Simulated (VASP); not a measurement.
CaBeBC, 4 atoms in the cell. It takes space group P3m1 (No. 156, trigonal). Conventional cell: a = 3.309 Å, b = 3.309 Å, c = 5.130 Å, α = 90.00°, β = 90.00°, γ = 120.00°. Around Ca (site symmetry 3m) lie 3 C at 2.59 Å and 3 B at 2.73 Å. Be (site symmetry 3m) has 3 C at 1.99 Å and 3 B at 2.10 Å as nearest neighbours. Around B (site symmetry 3m) lie 1 C at 1.43 Å. C (site symmetry 3m) is surrounded by 1 B at 1.43 Å. The cell was built by a generator and needn't be a form met in nature.

| Property | Result |
| --- | --- |
| Program | VASP 6.6.1 |
| Task | relaxation of cell and atoms |
| Functional | PW91 |
| Potentials or basis | VASP PAW PBE potentials, release 64 (Ca_sv, Be, B, C) |
| Cutoff | 600 eV |
| k mesh | 7 × 7 × 4 |
| Occupations | fermi-dirac, width 0.05 eV |
| Spin | no spin polarisation |
| Further INCAR settings | ALGO = Fast; EDIFF = 1e-06; IBRION = 2; EDIFFG = -0.005; NSW = 60; ISIF = 3 |

Potentials or basis: VASP PAW PBE potentials, release 64 (Ca_sv, Be, B, C).

Launch:

```console
$ cat potpaw_PBE.64/Ca_sv/POTCAR potpaw_PBE.64/Be/POTCAR potpaw_PBE.64/B/POTCAR potpaw_PBE.64/C/POTCAR > POTCAR
$ mpirun -np 1 vasp_std > vasp.out
```

Hardware: 1 thread of Intel(R) Xeon(R) Platinum 8488C (Sapphire Rapids) (shared host).

Question: How long does it take, and how much memory?

Answer: Run time: 3.1 min on 1 thread of Intel(R) Xeon(R) Platinum 8488C (Sapphire Rapids), on a shared host, peak memory 0.24 GiB. Counts: scf iterations 56, k points 60, ion steps 10.
